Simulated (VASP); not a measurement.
Given:

```
CELL_PARAMETERS angstrom
     -2.70834     2.70834     5.37834
      2.70834    -2.70834     5.37834
      2.70834     2.70834    -5.37834
ATOMIC_POSITIONS crystal
  Ga 0.50000 0.50000 0.00000
  Ga 0.25000 0.75000 0.50000
  Cu 0.00000 0.00000 0.00000
  Cu 0.75000 0.25000 0.50000
  Se 0.87500 0.88406 0.50906
  Se 0.11594 0.62500 0.99094
  Se 0.37500 0.36594 0.49094
  Se 0.63406 0.12500 0.00906
```

The numbers are results of LDA (Ceperley-Alder, Perdew-Zunger), VASP's LDA PAW potentials (set 64) (plane waves; VASP 6.6.1), not measurements. Numerical set-up: 500 eV cut-off, 6×6×6 Γ-centred mesh, Gaussian smearing of 0.050 eV, potentials Ga_d Cu Se.

Energy and stress use the plane-wave basis of the starting cell.

The ions, cell shape and volume at an external pressure of 10.0 GPa are relaxed. What does this cell relax into?

```
CELL_PARAMETERS angstrom
     -2.66825     2.66825     5.29946
      2.66825    -2.66825     5.29946
      2.66825     2.66825    -5.29946
ATOMIC_POSITIONS crystal
  Ga 0.50000 0.50000 0.00000
  Ga 0.25000 0.75000 0.50000
  Cu 0.00000 0.00000 0.00000
  Cu 0.75000 0.25000 0.50000
  Se 0.87500 0.88448 0.50948
  Se 0.11552 0.62500 0.99052
  Se 0.37500 0.36552 0.49052
  Se 0.63448 0.12500 0.00948
```
Space group I-42d (122), at a tolerance of 0.03 Å.

How do energy and volume change from the first to the last step?

The energy (σ→0) changes by +39.7 meV/atom and the volume by -4.4 %, in 5 ionic steps.

The compound is CuGaSe2 in the chalcopyrite structure. The starting cell is already compressed, at about 5 GPa, and this run relaxes it under an external pressure of 10 GPa, so the changes aren't those from zero pressure. Symmetry was kept, so distortions that lower it aren't found.
